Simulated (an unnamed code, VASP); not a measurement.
**Two plane-wave programs on Y2BN3**

INCAR

```
SYSTEM = Y2BN3
  PREC = Accurate
  ENCUT = 600
  EDIFF = 1E-6
  ISMEAR = 0
  SIGMA = 0.15
  LREAL = .False.
  LASPH = .True.
  NELM = 100
  ALGO = Normal
  ISIF = 3
  LWAVE = .False.
  LCHARG = .False.
  GGA = PE
  IBRION = 2
  NSW = 36
  EDIFFG = -0.08
```

File KPOINTS:

```
Automatic mesh
0
Gamma
  4 4 2
  0 0 0
```

POSCAR

```
Y2BN3
1.0
    3.8802547100      0.0000000000      0.0000000000
   -1.9401273600      3.3603991600      0.0000000000
    0.0000000000      0.0000000000      6.6439465900
Y B N
2 1 3
Direct
    0.3333333300      0.6666666700      0.7315216700
    0.3333333300      0.6666666700      0.2629973000
    0.0000000000      0.0000000000      0.5270744600
    0.6666666700      0.3333333300      0.4810249200
    0.6666666700      0.3333333300      0.0413764600
    0.0000000000      0.0000000000      0.9560042000
```

Input for the unnamed code:

```yaml
crystal:
  lattice:
    - [3.88025471, 0.0, 0.0]
    - [-1.94012736, 3.36039916, 0.0]
    - [0.0, 0.0, 6.64394659]
  atoms:
    - { symbol: "Y", position: [0.33333333, 0.66666667, 0.73152167] }
    - { symbol: "Y", position: [0.33333333, 0.66666667, 0.2629973] }
    - { symbol: B, position: [0.0, 0.0, 0.52707446] }
    - { symbol: "N", position: [0.66666667, 0.33333333, 0.48102492] }
    - { symbol: "N", position: [0.66666667, 0.33333333, 0.04137646] }
    - { symbol: "N", position: [0.0, 0.0, 0.9560042] }
basis:
  ecutwfc: 420
kpoints:
  mp_grid: { grid: [4, 4, 2] }
hamiltonian:
  xc: pbe
scf:
  occupations: { method: gaussian, width: 0.15 }
  lower_state_search: "off"
output:
  forces: true
  stress: true
  eigenvalues: true
relax:
  adjacent_minimum: "off"
  f_tol: 0.08
  max_steps: 16
  cell: { stress_tol: 0.8 }
```

Change from the starting cell: species swapped into the Sm2Ga3Cu type (P3m1, No. 156).

Alike in both runs: task relaxation of cell and atoms; functional PBE; k mesh 4 × 4 × 2; occupations gaussian, width 0.15 eV; no spin polarisation.

|  | VASP | unnamed code |
| --- | --- | --- |
| version | VASP 6.6.1 | unnamed code |
| potentials or method | VASP PAW PBE potentials, release 64 (Y_sv, B, N) | scalar-relativistic, plane waves, PAW |
| plane-wave cutoff (eV) | 600 | 420 |
| valence electrons in the cell | 40 | 40 |

|  | VASP | unnamed code | unnamed code less VASP |
| --- | --- | --- | --- |
| gap on the k mesh at the Fermi level, each at its own relaxed structure (eV) | none | none | - |
| relaxed volume (Å³/atom) | 11.72 | 11.75 | +0.035 |
| relaxed cell length with the largest relative difference (Å) | 6.845 | 6.863 | +0.0179 |
| energy change over the relaxation (meV/atom) | -539 | -536 | +2.6 |

A gap of «none» marks a metal or a gap that the smearing closes.

Caveats: the k mesh is coarse (spacing up to 0.47 Å⁻¹), so the values aren't converged; the volume moved by over 15 % (VASP).

Run times:

|  | unnamed code | VASP |
| --- | --- | --- |
| wall time | 20 s | not given |
| run on | 1 thread | 1 core |
| processor | Arm Neoverse N1 | AMD EPYC 7R43 (Zen 3) |
| launch command | `dft run input.yaml --threads 1 --pin off --max-ram 2560MiB --backend cpu --events-out ev --progress --plain --runs-dir out` | `mpirun -np 1 vasp_std > vasp.out` |

Each time is that of a single run on a host shared with other jobs, which can slow it. The unnamed code's time covers its whole relaxation, of 6 steps. The unnamed code was a development build.
